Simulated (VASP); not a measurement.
**VASP 6.6.1 run: LuP**

INCAR

```
LASPH = .TRUE.
ISMEAR = -5
GGA = PE
LCHARG = .FALSE.
NELM = 69
SIGMA = 0.02
NSW = 0
EDIFF = 1E-7
NBANDS = 14
ISIF = 2
PREC = Accurate
LWAVE = .FALSE.
IBRION = -1
ENCUT = 520
LREAL = .FALSE.
```

KPOINTS

```
KPOINTS created by Atomic Simulation Environment
0
Gamma
1 1 2
0 0 0
```

POSCAR

```
Lu P
 1.0000000000000000
     0.0000000000000000    3.0687482069000001    3.0994356889999999
     3.0687482069000001    0.0000000000000000    3.0994356889999999
     3.0687482069000001    3.0687482069000001    0.0000000000000000
 Lu  P
   1   1
Cartesian
  0.0000000000000000  0.0000000000000000  0.0000000000000000
  1.5343741034500000  1.5343741034500000  1.5497178444999999
```

The recommended PBE PAW datasets give the neutral cell 14 valence electrons.

Command

```
mpirun -np 1 vasp_std
```

Standard output (part)

```
POSCAR found type information on POSCAR LuP
 POSCAR found :  2 types and       2 ions
 LDA part: xc-table for (Slater+PW92), standard interpolation
|     Your reciprocal lattice and k-lattice belong to different lattice       |
|     classes:                                                                |
|        The reciprocal lattice is body-centered tetragonal,                  |
|        whereas your k-lattice is base-centered monoclinic.                  |
|     Results are often still useful ...                                      |
|     EEEEEEE  RRRRRR   RRRRRR   OOOOOOO  RRRRRR      ###     ###     ###     |
|     E        R     R  R     R  O     O  R     R     ###     ###     ###     |
|     E        R     R  R     R  O     O  R     R     ###     ###     ###     |
|     EEEEE    RRRRRR   RRRRRR   O     O  RRRRRR       #       #       #      |
|     E        R    R   R    R   O     O  R    R      ###     ###     ###     |
|     EEEEEEE  R     R  R     R  OOOOOOO  R     R     ###     ###     ###     |
|     IBZKPT: tetrahedron method fails for NKPT<4. NKPT = 2                   |
|       ---->  I REFUSE TO CONTINUE WITH THIS SICK JOB ... BYE!!! <----       |
```

VASP stopped before the first electronic step.

Q: What is wrong with this input?

A: Tetrahedra on too few k points. VASP stopped before the first electronic step.

The VASP run behind this (2 atoms in its input) lasted 0.9 s of wall time on one MPI rank of Intel Xeon Platinum 8488C. The host was shared with other jobs, which can slow a run.
